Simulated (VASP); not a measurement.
# Ge4MoW (P1) in VASP: single point with PBE

Aim: the single point of Ge4MoW with PBE.

Program: VASP 6.6.1. These are calculated values, not measurements. Logs are shortened: lines on timing, memory, paths and dates and some standing lists are left out, and cuts for length are marked.

**1. The cell of the first run**

The typed cell holds 12 atoms: a = 3.478 Å, b = 6.418 Å, c = 8.628 Å, α = 90.04°, β = 90.01°, γ = 90.00°.

**2. Single point, PBE**

INCAR reads:

```
PREC     = Accurate       # precision mode
ENCUT    = 520            # plane-wave cutoff, eV
EDIFF    = 1E-7           # SCF threshold, eV
ISMEAR   = 0              # smearing method
SIGMA    = 0.2            # smearing width, eV
LREAL    = False          # projectors in reciprocal space
LASPH    = True           # aspherical terms in the spheres
NELM     = 80             # most SCF steps
ALGO     = Fast           # electronic algorithm
ISIF     = 2              # what is computed and relaxed
LWAVE    = False          # write WAVECAR
LCHARG   = False          # write CHGCAR
GGA      = PE             # functional
NBANDS   = 96             # bands
```

KPOINTS reads:

```
regular mesh
0
Gamma
  6 4 4
```

POSCAR reads:

```
Ge4MoW
1.0
   -3.4779428887      0.0003172287      0.0000180042
    0.0001235472      0.0023485851     -6.4182910198
    0.0005471462     -8.6284178344      0.0032108912
Ge Mo W
8 2 2
Direct
    0.4999620995      0.8651211390      0.7080242348
   -0.0000170373      0.6353522449      0.2097227649
    0.5000412475      0.3652803169      0.2920915814
    1.0000140488      0.1352726768      0.7902639708
    0.5000292871      0.9372537049      0.1175631091
   -0.0000032351      0.5616300690      0.6173381658
    0.4999816559      0.4371804376      0.8824393751
    0.9999927546      0.0617903144      0.3824986997
    0.4999880862      0.2500878067      0.5794379308
    0.4999980090      0.7502275873      0.4206021138
    0.0000071247      0.2503852518      0.0791302954
    0.0000059592      0.7504184504      0.9208877582
```

Potentials or basis: VASP PAW PBE potentials, release 64 (Ge_d, Mo_sv, W_sv).

Started as:

```sh
cat potpaw_PBE.64/Ge_d/POTCAR potpaw_PBE.64/Mo_sv/POTCAR potpaw_PBE.64/W_sv/POTCAR > POTCAR
mpirun -np 1 vasp_std > vasp.out
```

OUTCAR:

```text
PREC = Accurate
   ENCUT = 520
   EDIFF = 1E-7
   ISMEAR = 0
   LREAL = False
   LASPH = True
   NELM = 80
   ISIF = 2
   GGA = PE

 ion  position               nearest neighbor table
   1  0.500  0.865  0.708-   4 2.56   4 2.56  10 2.59  12 2.63  12 2.63   9 2.71   6 2.73   6 2.73

   2  1.000  0.635  0.210-   3 2.56   3 2.56  12 2.60  10 2.62  10 2.62  11 2.71   5 2.72   5 2.72

   3  0.500  0.365  0.292-   2 2.56   2 2.56   9 2.59  11 2.63  11 2.63  10 2.71   8 2.73   8 2.73

   4  0.000  0.135  0.790-   1 2.56   1 2.56  11 2.60   9 2.62   9 2.62  12 2.72   7 2.72   7 2.72

   5  0.500  0.937  0.118-  11 2.68  11 2.68  12 2.71  12 2.71   2 2.72   2 2.72  10 2.88
   6  1.000  0.562  0.617-   9 2.67   9 2.67  10 2.72  10 2.72   1 2.73   1 2.73  12 2.89
   7  0.500  0.437  0.882-  12 2.68  12 2.68  11 2.71  11 2.71   4 2.72   4 2.72   9 2.88
   8  1.000  0.062  0.382-  10 2.67  10 2.67   9 2.71   9 2.71   3 2.73   3 2.73  11 2.88
   9  0.500  0.250  0.579-   3 2.59   4 2.62   4 2.62   6 2.67   6 2.67   1 2.71   8 2.71   8 2.71
                             7 2.88  10 3.49  10 3.49
  10  0.500  0.750  0.421-   1 2.59   2 2.62   2 2.62   8 2.67   8 2.67   3 2.71   6 2.72   6 2.72
                             5 2.88   9 3.49   9 3.49
  11  0.000  0.250  0.079-   4 2.60   3 2.63   3 2.63   5 2.68   5 2.68   7 2.71   7 2.71   2 2.71
                             8 2.88  12 3.49  12 3.49
  12  0.000  0.750  0.921-   2 2.60   1 2.63   1 2.63   7 2.68   7 2.68   5 2.71   5 2.71   4 2.72
                             6 2.89  11 3.49  11 3.49

  LATTYP: Found a triclinic cell.
 ALAT       =     9.3024949147
 B/A-ratio  =     0.3738720564
 C/A-ratio  =     0.6899537715
 COS(alpha) =     0.0000243925
 COS(beta)  =     0.0006936883
 COS(gamma) =     0.3737286388

  Lattice vectors:

 A1 = (   3.4773957425,   8.6281006057,  -0.0032288954)
 A2 = (   3.4779428887,  -0.0003172287,  -0.0000180042)
 A3 = (   0.0001235472,   0.0023485851,  -6.4182910198)

Analysis of symmetry for initial positions (statically):
=====================================================================
 Subroutine PRICEL returns:
 Original cell was already a primitive cell.

 Routine SETGRP: Setting up the symmetry group for a
 triclinic supercell.

 Subroutine GETGRP returns: Found  1 space group operations
 (whereof  1 operations were pure point group operations)
 out of a pool of  2 trial point group operations.

The static configuration has the point symmetry C_1 .

Analysis of symmetry for dynamics (positions and initial velocities):
[... 138 lines left out ...]
   ISYM   =      2    0-nonsym 1-usesym 2-fastsym
   POTIM  = 0.5000    time-step for ionic-motion
   TEBEG  =    0.0;   TEEND  =   0.0 temperature during run
   PSTRESS=    0.0 pullay stress
   NELECT =     168.0000    total number of electrons
   NUPDOWN=      -1.0000    fix difference up-down
   EMIN   =  10.00;   EMAX   =-10.00  energy-range for DOS
   EFERMI =   0.00;   METHOD = LEGACY
   ISMEAR =     0;   SIGMA  =   0.20  broadening in eV -4-tet -1-fermi 0-gaus
   EFERMI_NEDOS =   21; number of points for ismear=-14 and -15
   IALGO  =     68    algorithm
   IMIX   =      4    mixing-type and parameters
     AMIX     =   0.40;   BMIX     =  1.00
     AMIX_MAG =   1.60;   BMIX_MAG =  1.00
  volume/ion in A,a.u.               =      16.05       108.31
  Fermi-wavevector in a.u.,A,eV,Ry     =   1.564181  2.955873 33.288850  2.446661
  Thomas-Fermi vector in A             =   2.666842
   LORBIT       =      0    0 simple, 1 ext, 2 COOP (PROOUT), +10 PAW based schemes
   GGA     = PE    functional components
   LHFCALC =     F    Hartree Fock is set to
   AEXX    =    0.0000 exact exchange contribution
   IVDW    =     0    specifies the selected vdW correction
   LEPSILON=     F    determine dielectric tensor
   LRPA    =     F    only Hartree local field effects (RPA)
 non-spin polarized calculation
 RMM-DIIS sequential band-by-band and
 Gauss-broadening in eV      SIGMA  =   0.20
  energy-cutoff  :      520.00
  volume of cell :      192.61
 maximum number of plane-waves:      5236
 NGX is ok and might be reduce to    28
   NGX = 13   NGY = 23   NGZ = 33

 number of electron     167.9999859 magnetization

 Free energy of the ion-electron system (eV)
  ---------------------------------------------------
  ext. energy  EPLUGINS =         0.00000000
  ---------------------------------------------------
  free energy    TOTEN  =       -84.60736609 eV

  energy without entropy =      -84.57388947  energy(sigma->0) =      -84.59062778

 E-fermi :   9.3960     XC(G=0): -12.5055

 val. band max:        9.3825361586   @ k =   0.1667  -0.0000  -0.0000
 cond. band min:       9.4058838079   @ k =  -0.0000   0.0000   0.5000
 fundamental gap:      0.0233476493
 Fermi energy:         9.3960109307

 k-point     1 :       0.0000    0.0000    0.0000
  band No.  band energies     occupation
      1     -64.6290      2.00000
      2     -64.6268      2.00000
      3     -51.4552      2.00000
      4     -51.4497      2.00000
      5     -28.9362      2.00000
      6     -28.8751      2.00000
[... 2365 lines left out ...]
     95      12.6992      0.00000
     96      13.0575      0.00000

 [... further k-points ...]
[... 5 lines left out ...]
  --------------------------------------------------------------------------------------
  -------------------------------------------------------------------------------------
  Total        0.3138589      0.1672857      0.3983061      0.0210410      0.1037266      0.0038524
  in kB        2.6107911      1.3915420      3.3132525      0.1750265      0.8628353      0.0320460
  external PRESSURE =       2.4385285 kB  Pullay stress =       0.0000000 kB

 VOLUME and BASIS-vectors are now :
 -----------------------------------------------------------------------------
  energy-cutoff  :      520.00
  volume of cell :      192.61
      direct lattice vectors                 reciprocal lattice vectors
    -3.477942889  0.000317229  0.000018004    -0.287526287 -0.000018235 -0.000005541
     0.000123547  0.002348585 -6.418291020    -0.000000812 -0.000057980 -0.155804736
     0.000547146 -8.628417834  0.003210891    -0.000010571 -0.115896119 -0.000042409

 POSITION                                       TOTAL-FORCE (eV/Angst)
 -----------------------------------------------------------------------------------
     -1.73835     -6.10694     -5.55032        -0.000441     -0.006441     -0.000714
     -3.47769     -1.80777     -4.07718        -0.000374      0.012553     -0.004153
     -1.73891     -2.51927     -2.34353         0.000627      0.011805      0.000398
      0.00040     -6.81841     -0.86568         0.000203     -0.011914     -0.005710
     -1.73889     -1.01202     -6.01518         0.000411      0.002713      0.003319
     -3.47752     -5.32502     -3.60271        -0.000072     -0.010580     -0.009321
     -1.73837     -7.61287     -2.80311        -0.000263     -0.002160      0.001244
     -3.47770     -3.29990     -0.39534        -0.000051      0.002970     -0.003518
     -1.73858     -4.99889     -1.60327        -0.000015     -0.004171      0.000328
     -1.73864     -3.62721     -4.81382        -0.000367      0.006572     -0.000179
      0.00005     -0.68218     -1.60679         0.000204     -0.008286      0.008415
      0.00058     -7.94404     -4.81345         0.000137      0.006939      0.009892
 -----------------------------------------------------------------------------------
    total drift:                                0.000009      0.000210      0.001172

  FREE ENERGIE OF THE ION-ELECTRON SYSTEM (eV)
  ---------------------------------------------------
  free  energy   TOTEN  =       -84.6073660948 eV

  energy  without entropy=      -84.5738894691  energy(sigma->0) =      -84.59062778
```

stdout:

```text
POSCAR found type information on POSCAR GeMoW
[... 56 lines left out ...]
 num prob  num prob  num prob  num prob  num prob  num prob  num prob  num prob  num prob  num prob  num prob  num prob  num prob  num prob  num prob  num prob  num prob  num prob  num prob  num prob  num prob  num prob  num prob  num prob  num prob  num prob  num prob  num prob  num prob  num prob  num prob  num prob  num prob  num prob  num prob  num prob  num prob  num prob  num prob  num prob  num prob  num prob  num prob  num prob  num prob  num prob  num prob  num prob  num prob  num prob  num prob  num prob  num prob  num prob  num prob  num prob  num prob  num prob  num prob  num prob  num prob  num prob  num prob  num prob  num prob  num prob  num prob  num prob  num prob  num prob  num prob  num prob  num prob  num prob  num p
```

It took 50 min on 1 thread of Oxide Virtual Turin-like, shared host; peak memory 0.75 GiB.

Results:

| Quantity | Value |
| --- | --- |
| Free energy | -84.6074 eV |
| Pressure | 0.2 GPa |
| Largest force | 0.014 eV/Å |
| Band gap on the k mesh | zero (bands 84 and 85 overlap by 0.39 eV) |

Forces on the atoms (eV/Å):
```
Ge   0.000 -0.006 -0.001
Ge   0.000  0.013 -0.004
Ge   0.001  0.012  0.000
Ge   0.000 -0.012 -0.006
Ge   0.000  0.003  0.003
Ge   0.000 -0.011 -0.009
Ge   0.000 -0.002  0.001
Ge   0.000  0.003 -0.004
Mo   0.000 -0.004  0.000
Mo   0.000  0.007  0.000
W    0.000 -0.008  0.008
W    0.000  0.007  0.010
```

Levels at points of the mesh, in eV from the Fermi level:
| k point | band 81 | band 82 | band 83 | band 84 | band 85 | band 86 | band 87 | band 88 |
| --- | --- | --- | --- | --- | --- | --- | --- | --- |
| (0.00, 0.00, 0.00) | -0.88 | -0.64 | -0.50 | -0.28 | -0.08 | 0.33 | 0.54 | 1.00 |
| (0.50, 0.00, 0.00) | -1.72 | -1.66 | -1.27 | -1.24 | 1.12 | 1.16 | 1.18 | 1.36 |
| (0.00, 0.50, 0.00) | -0.66 | -0.66 | -0.28 | -0.27 | 0.64 | 0.65 | 1.52 | 1.52 |
| (0.50, 0.50, 0.00) | -1.59 | -1.59 | -1.57 | -1.56 | 1.21 | 1.22 | 1.46 | 1.47 |
| (0.00, 0.00, 0.50) | -0.96 | -0.91 | 0.01 | 0.24 | 0.32 | 0.47 | 1.32 | 1.62 |
| (0.50, 0.00, 0.50) | -1.26 | -1.25 | -1.25 | -1.17 | 0.90 | 1.04 | 1.40 | 1.64 |
| (0.00, 0.50, 0.50) | -0.62 | -0.62 | -0.38 | -0.38 | 0.84 | 0.85 | 1.21 | 1.21 |
| (0.50, 0.50, 0.50) | -1.39 | -1.39 | -1.34 | -1.33 | 1.42 | 1.42 | 1.81 | 1.82 |

Caveat: spin-orbit coupling is left out, which moves the levels of the heavy elements.

The gap in the log of VASP goes by the Fermi energy; the results here count the filled bands.